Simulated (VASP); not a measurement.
An input for Quantum ESPRESSO's pw.x (written as the equivalent of a VASP run, and not itself run):

```
&CONTROL
  calculation = 'vc-relax'
  pseudo_dir = './pseudo'
  outdir = './out'
  tprnfor = .true.
  tstress = .true.
  nstep = 40
  forc_conv_thr = 0.00039
/
&SYSTEM
  ibrav = 0
  nat = 2
  ntyp = 2
  ecutwfc = 86
  occupations = 'smearing'
  smearing = 'gaussian'
  degauss = 0.003675
  input_dft = 'pbe'
/
&ELECTRONS
  conv_thr = 7.3e-09
  electron_maxstep = 100
/
&IONS
/
&CELL
  press = 300
/
ATOMIC_SPECIES
  Sr 87.620 Sr.upf
  Se 78.971 Se.upf
CELL_PARAMETERS angstrom
    -0.0000000    2.8068006    2.8068006
     2.8068006    0.0000000    2.8068006
     2.8068006    2.8068006   -0.0000000
ATOMIC_POSITIONS crystal
  Sr   0.0000000  0.0000000  0.0000000
  Se   0.5000000  0.5000000  0.5000000
K_POINTS automatic
  8 8 8 0 0 0
```

Problem. Write the VASP files for the same calculation (PBE).

Solution. This is not unique; one that fits is 
**INCAR**
```
ISMEAR  =  0   ! Gaussian
LREAL  =  .FALSE.
GGA  =  PE
SIGMA  =  0.05   ! width (eV)
EDIFF  =  1E-7
NSW  =  40   ! most ionic steps
ALGO  =  Normal   ! blocked Davidson
ISIF  =  3   ! ions, shape and volume
ENCUT  =  480
SYSTEM  =  SrSe
LWAVE  =  .FALSE.
LCHARG  =  .FALSE.
PSTRESS  =  300   ! kbar
PREC  =  Accurate
NELM  =  100   ! most electronic steps
EDIFFG  =  -0.01
LMAXMIX  =  4   ! l cut-off of mixed one-centre charges
IBRION  =  2   ! conjugate gradients
LASPH  =  .TRUE.
```

KPOINTS:
```
Automatic
0
Gamma
8 8 8
```

POSCAR:
```
SrSe
1.0
  0.0000000000   2.8068005864   2.8068005864
  2.8068005864   0.0000000000   2.8068005864
  2.8068005864   2.8068005864   0.0000000000
Sr Se
1 1
Cartesian
  0.0000000000   0.0000000000   0.0000000000
  2.8068005864   2.8068005864   2.8068005864
```

POTCAR, in this order: Sr_sv Se (PBE.64 set). Program: vasp_std.

Limits of the translation: the potentials are each code's own (VASP's PAW set, PseudoDojo norm-conserving files in pw.x), so ENCUT and ecutwfc are chosen apart and not converted; conv_thr bounds pw.x's estimated SCF error, while EDIFF bounds the energy change between steps; forc_conv_thr acts on force components and is met together with etot_conv_thr.

The compound is SrSe in the rock salt structure. It was relaxed first under an external pressure of 30 GPa.
